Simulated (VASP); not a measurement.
OSZICAR of a VASP run on Mg32FO31:

File OSZICAR:
```
...
RMM:   4    -0.359528372822E+03    0.56300E-03   -0.29193E-03   648   0.118E-01    0.573E-02
RMM:   5    -0.359528401978E+03   -0.29156E-04   -0.35583E-04   646   0.408E-02    0.243E-02
RMM:   6    -0.359528407471E+03   -0.54936E-05   -0.10470E-04   530   0.196E-02    0.114E-02
RMM:   7    -0.359528409294E+03   -0.18224E-05   -0.15444E-05   406   0.720E-03
  22 F= -.35952841E+03 E0= -.35952841E+03  d E =-.707470E-02  mag=     1.0000
       N       E                     dE             d eps       ncg     rms          rms(c)
DAV:   1    -0.359524293746E+03    0.41137E-02   -0.23691E+00   704   0.359E+00    0.198E-01
RMM:   2    -0.359529112905E+03   -0.48192E-02   -0.50106E-02   648   0.476E-01    0.773E-02
RMM:   3    -0.359529049908E+03    0.62997E-04   -0.24915E-03   648   0.120E-01    0.563E-02
RMM:   4    -0.359528966763E+03    0.83145E-04   -0.40050E-04   646   0.444E-02    0.222E-02
RMM:   5    -0.359528974250E+03   -0.74868E-05   -0.58161E-05   473   0.166E-02
  23 F= -.35952897E+03 E0= -.35952897E+03  d E =-.763966E-02  mag=     1.0000
       N       E                     dE             d eps       ncg     rms          rms(c)
DAV:   1    -0.359513823108E+03    0.15144E-01   -0.11726E+01   680   0.751E+00    0.427E-01
RMM:   2    -0.359538075023E+03   -0.24252E-01   -0.24899E-01   648   0.949E-01    0.179E-01
RMM:   3    -0.359537817515E+03    0.25751E-03   -0.12393E-02   649   0.240E-01    0.132E-01
RMM:   4    -0.359537419575E+03    0.39794E-03   -0.21074E-03   650   0.938E-02    0.506E-02
RMM:   5    -0.359537438125E+03   -0.18550E-04   -0.24549E-04   622   0.332E-02    0.200E-02
RMM:   6    -0.359537443447E+03   -0.53218E-05   -0.68307E-05   472   0.151E-02
  24 F= -.35953744E+03 E0= -.35953744E+03  d E =-.846920E-02  mag=     1.0000
       N       E                     dE             d eps       ncg     rms          rms(c)
DAV:   1    -0.359508896670E+03    0.28541E-01   -0.16551E+01   680   0.891E+00    0.514E-01
RMM:   2    -0.359543509865E+03   -0.34613E-01   -0.35624E-01   648   0.114E+00    0.218E-01
RMM:   3    -0.359543183231E+03    0.32663E-03   -0.17867E-02   648   0.288E-01    0.161E-01
RMM:   4    -0.359542609120E+03    0.57411E-03   -0.31083E-03   648   0.114E-01    0.608E-02
RMM:   5    -0.359542639202E+03   -0.30082E-04   -0.39714E-04   639   0.405E-02    0.261E-02
RMM:   6    -0.359542645023E+03   -0.58214E-05   -0.11617E-04   507   0.196E-02    0.121E-02
RMM:   7    -0.359542647426E+03   -0.24025E-05   -0.17120E-05   410   0.726E-03
  25 F= -.35954265E+03 E0= -.35954265E+03  d E =-.136732E-01  mag=     1.0000
       N       E                     dE             d eps       ncg     rms          rms(c)
DAV:   1    -0.359526198471E+03    0.16447E-01   -0.13566E+01   656   0.812E+00    0.461E-01
RMM:   2    -0.359554196106E+03   -0.27998E-01   -0.28726E-01   648   0.102E+00    0.193E-01
RMM:   3    -0.359553914786E+03    0.28132E-03   -0.14450E-02   648   0.258E-01    0.142E-01
RMM:   4    -0.359553459241E+03    0.45555E-03   -0.24435E-03   648   0.103E-01    0.536E-02
RMM:   5    -0.359553485567E+03   -0.26327E-04   -0.32104E-04   636   0.369E-02    0.225E-02
RMM:   6    -0.359553490777E+03   -0.52095E-05   -0.86279E-05   495   0.173E-02
  26 F= -.35955349E+03 E0= -.35955349E+03  d E =-.108434E-01  mag=     1.0000
       N       E                     dE             d eps       ncg     rms          rms(c)
DAV:   1    -0.359482883162E+03    0.70602E-01   -0.35487E+01   656   0.131E+01    0.780E-01
RMM:   2    -0.359560665844E+03   -0.77783E-01   -0.80606E-01   648   0.171E+00    0.349E-01
RMM:   3    -0.359560136534E+03    0.52931E-03   -0.41786E-02   648   0.437E-01    0.259E-01
RMM:   4    -0.359558712235E+03    0.14243E-02   -0.80935E-03   648   0.182E-01    0.955E-02
RMM:   5    -0.359558736891E+03   -0.24655E-04   -0.89125E-04   656   0.605E-02    0.455E-02
RMM:   6    -0.359558741810E+03   -0.49190E-05   -0.35283E-04   613   0.346E-02    0.214E-02
RMM:   7    -0.359558746431E+03   -0.46216E-05   -0.50005E-05   443   0.124E-02
  27 F= -.35955875E+03 E0= -.35955875E+03  d E =-.160990E-01  mag=     1.0000
       N       E                     dE             d eps       ncg     rms          rms(c)
DAV:   1    -0.359541912011E+03    0.16830E-01   -0.10966E+01   664   0.750E+00    0.416E-01
RMM:   2    -0.359564258010E+03   -0.22346E-01   -0.23092E-01   648   0.979E-01    0.172E-01
RMM:   3    -0.359564022178E+03    0.23583E-03   -0.11794E-02   648   0.248E-01    0.126E-01
RMM:   4    -0.359563633742E+03    0.38844E-03   -0.20196E-03   648   0.963E-02    0.467E-02
RMM:   5    -0.359563654738E+03   -0.20997E-04   -0.26112E-04   628   0.344E-02    0.195E-02
RMM:   6    -0.359563658775E+03   -0.40363E-05   -0.69917E-05   481   0.156E-02
  28 F= -.35956366E+03 E0= -.35956366E+03  d E =-.491234E-02  mag=     1.0000
       N       E                     dE             d eps       ncg     rms          rms(c)
DAV:   1    -0.359561281145E+03    0.23736E-02   -0.13701E+00   736   0.265E+00    0.144E-01
RMM:   2    -0.359563965173E+03   -0.26840E-02   -0.27626E-02   648   0.343E-01    0.571E-02
RMM:   3    -0.359563935557E+03    0.29616E-04   -0.13965E-03   648   0.865E-02    0.412E-02
RMM:   4    -0.359563893886E+03    0.41672E-04   -0.21864E-04   621   0.322E-02    0.165E-02
RMM:   5    -0.359563898276E+03   -0.43907E-05   -0.32527E-05   425   0.122E-02
  29 F= -.35956390E+03 E0= -.35956390E+03  d E =-.515184E-02  mag=     1.0000
       N       E                     dE             d eps       ncg     rms          rms(c)
DAV:   1    -0.359565747777E+03   -0.18539E-02   -0.11587E+00   696   0.281E+00    0.148E-01
RMM:   2    -0.359568132576E+03   -0.23848E-02   -0.26119E-02   648   0.379E-01    0.607E-02
RMM:   3    -0.359568057065E+03    0.75510E-04   -0.12510E-03   649   0.938E-02    0.449E-02
RMM:   4    -0.359567991854E+03    0.65212E-04   -0.28640E-04   648   0.379E-02    0.169E-02
RMM:   5    -0.359567996366E+03   -0.45127E-05   -0.33970E-05   420   0.135E-02
  30 F= -.35956800E+03 E0= -.35956800E+03  d E =-.409809E-02  mag=     1.0000
       N       E                     dE             d eps       ncg     rms          rms(c)
DAV:   1    -0.359565842919E+03    0.21489E-02   -0.20650E+00   696   0.374E+00    0.198E-01
RMM:   2    -0.359570104215E+03   -0.42613E-02   -0.46615E-02   648   0.508E-01    0.812E-02
RMM:   3    -0.359569977537E+03    0.12668E-03   -0.22468E-03   649   0.126E-01    0.601E-02
RMM:   4    -0.359569864182E+03    0.11335E-03   -0.52378E-04   650   0.512E-02    0.218E-02
RMM:   5    -0.359569871634E+03   -0.74528E-05   -0.61726E-05   536   0.179E-02
  31 F= -.35956987E+03 E0= -.35956987E+03  d E =-.597336E-02  mag=     1.0000
       N       E                     dE             d eps       ncg     rms          rms(c)
DAV:   1    -0.359570189947E+03   -0.32576E-03   -0.84435E-01   672   0.235E+00    0.121E-01
RMM:   2    -0.359571868318E+03   -0.16784E-02   -0.17885E-02   648   0.315E-01    0.492E-02
RMM:   3    -0.359571840629E+03    0.27689E-04   -0.90827E-04   648   0.792E-02    0.357E-02
RMM:   4    -0.359571806794E+03    0.33835E-04   -0.17681E-04   627   0.311E-02    0.140E-02
RMM:   5    -0.359571809898E+03   -0.31039E-05   -0.24407E-05   415   0.111E-02
  32 F= -.35957181E+03 E0= -.35957181E+03  d E =-.193826E-02  mag=     1.0000
       N       E                     dE             d eps       ncg     rms          rms(c)
DAV:   1    -0.359571088385E+03    0.71841E-03   -0.64794E-01   680   0.206E+00    0.106E-01
RMM:   2    -0.359572388020E+03   -0.12996E-02   -0.13806E-02   648   0.277E-01    0.435E-02
RMM:   3    -0.359572367510E+03    0.20510E-04   -0.70096E-04   648   0.696E-02    0.316E-02
RMM:   4    -0.359572341480E+03    0.26030E-04   -0.13646E-04   604   0.273E-02    0.125E-02
RMM:   5    -0.359572343733E+03   -0.22537E-05   -0.18606E-05   404   0.971E-03
  33 F= -.35957234E+03 E0= -.35957234E+03  d E =-.247210E-02  mag=     1.0000
       N       E                     dE             d eps       ncg     rms          rms(c)
DAV:   1    -0.359571990122E+03    0.35136E-03   -0.70547E-01   672   0.203E+00    0.108E-01
RMM:   2    -0.359573401364E+03   -0.14112E-02   -0.14971E-02   648   0.271E-01    0.438E-02
RMM:   3    -0.359573377251E+03    0.24113E-04   -0.76579E-04   648   0.682E-02    0.325E-02
RMM:   4    -0.359573347260E+03    0.29992E-04   -0.14883E-04   610   0.275E-02    0.118E-02
RMM:   5    -0.359573349446E+03   -0.21863E-05   -0.19942E-05   407   0.951E-03
  34 F= -.35957335E+03 E0= -.35957335E+03  d E =-.100571E-02  mag=     1.0000
       N       E                     dE             d eps       ncg     rms          rms(c)
DAV:   1    -0.359572843581E+03    0.50368E-03   -0.35831E-01   672   0.145E+00    0.772E-02
RMM:   2    -0.359573566205E+03   -0.72262E-03   -0.76399E-03   648   0.195E-01    0.316E-02
RMM:   3    -0.359573554010E+03    0.12194E-04   -0.39054E-04   648   0.491E-02    0.234E-02
RMM:   4    -0.359573539004E+03    0.15007E-04   -0.78136E-05   564   0.200E-02    0.837E-03
RMM:   5    -0.359573539947E+03   -0.94317E-06   -0.94471E-06   400   0.665E-03
  35 F= -.35957354E+03 E0= -.35957354E+03  d E =-.119621E-02  mag=     1.0000
       N       E                     dE             d eps       ncg     rms          rms(c)
DAV:   1    -0.359572646427E+03    0.89258E-03   -0.77691E-01   656   0.214E+00    0.113E-01
RMM:   2    -0.359574190466E+03   -0.15440E-02   -0.16162E-02   648   0.281E-01    0.464E-02
RMM:   3    -0.359574168364E+03    0.22102E-04   -0.82525E-04   649   0.704E-02    0.339E-02
RMM:   4    -0.359574137972E+03    0.30392E-04   -0.15720E-04   611   0.291E-02    0.118E-02
RMM:   5    -0.359574140280E+03   -0.23077E-05   -0.20107E-05   409   0.964E-03
  36 F= -.35957414E+03 E0= -.35957414E+03  d E =-.600333E-03  mag=     1.0000
```

Problem. Which electronic solver shows in the log?

Solution. Each ionic step opens with blocked Davidson (DAV) and goes on with RMM-DIIS (RMM), the pattern of ALGO = Fast. The INCAR had ALGO = Fast.

Problem. How was spin treated?

Solution. Collinear spin (ISPIN = 2): the summary line carries one mag value, 1.00 μB in the cell.

Problem. Can the final energy be trusted as converged?

Solution. The calculation finished and met its thresholds. It stopped with EDIFF = 1E-5, NELM = 100, NSW = 60 and EDIFFG = -0.03 after 36 ionic steps (PBE GGA, plane waves, VASP's PBE PAW potentials (set 64)).  The cell is charged, with a uniform compensating background. The supercell is sampled at Γ alone, which is coarse: total energies, pressure and levels can be off, energies of defects by several tenths of an eV.

The cell is a supercell with a defect, built from MgO (rock salt): F_O, charge -2. The total moment is imposed (NUPDOWN), so this need not be the lowest spin state.
